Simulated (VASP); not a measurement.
OSZICAR of a VASP run on CdTe (zinc blende):

**OSZICAR**
```
       N       E                     dE             d eps       ncg     rms          rms(c)
DAV:   1     0.102286444649E+03    0.10229E+03   -0.86611E+03   786   0.120E+03
DAV:   2    -0.672086808871E+00   -0.10296E+03   -0.98372E+02   859   0.280E+02
DAV:   3    -0.416448030601E+01   -0.34924E+01   -0.34857E+01   919   0.548E+01
DAV:   4    -0.419532736586E+01   -0.30847E-01   -0.30845E-01  1039   0.459E+00
DAV:   5    -0.419551294102E+01   -0.18558E-03   -0.18557E-03   909   0.279E-01    0.949E+00
DAV:   6    -0.397124151591E+01    0.22427E+00   -0.47958E-01   844   0.111E+01    0.705E+00
DAV:   7    -0.395123744011E+01    0.20004E-01   -0.16821E-01   894   0.335E+00    0.208E+00
DAV:   8    -0.395107534501E+01    0.16210E-03   -0.17684E-02   774   0.201E+00    0.702E-01
DAV:   9    -0.395122905069E+01   -0.15371E-03   -0.13744E-03   829   0.431E-01    0.203E-01
DAV:  10    -0.395128680753E+01   -0.57757E-04   -0.13970E-04   857   0.116E-01    0.639E-02
DAV:  11    -0.395131067380E+01   -0.23866E-04   -0.46786E-05   824   0.721E-02    0.134E-02
DAV:  12    -0.395131170188E+01   -0.10281E-05   -0.39272E-06   919   0.274E-02    0.622E-03
DAV:  13    -0.395131234324E+01   -0.64137E-06   -0.17180E-06   752   0.846E-03
   1 F= 0.28562842E+01 E0= 0.28562842E+01  d E =0.285628E+01
```

Q: Which electronic solver shows in the log?

A: It is blocked Davidson (ALGO = Normal, or the opening steps of other solvers). The INCAR had ALGO = Normal.

Q: Can the final energy be trusted as converged?

A: The run converged. It stopped with EDIFF = 1E-6, NELM = 100, NSW = 40 and EDIFFG = -0.02 after 1 ionic step (PBE GGA, plane waves, VASP's PBE PAW potentials (set 64)).

The compound is CdTe in the zinc blende structure. This run is itself a relaxation under an external pressure of 20 GPa, started from a cell already relaxed at that pressure. F in the last line is therefore the enthalpy E + PV (2.856 eV), while the energy is -3.951 eV. Zinc blende is held by symmetry here: real CdTe leaves this structure at much lower pressure.
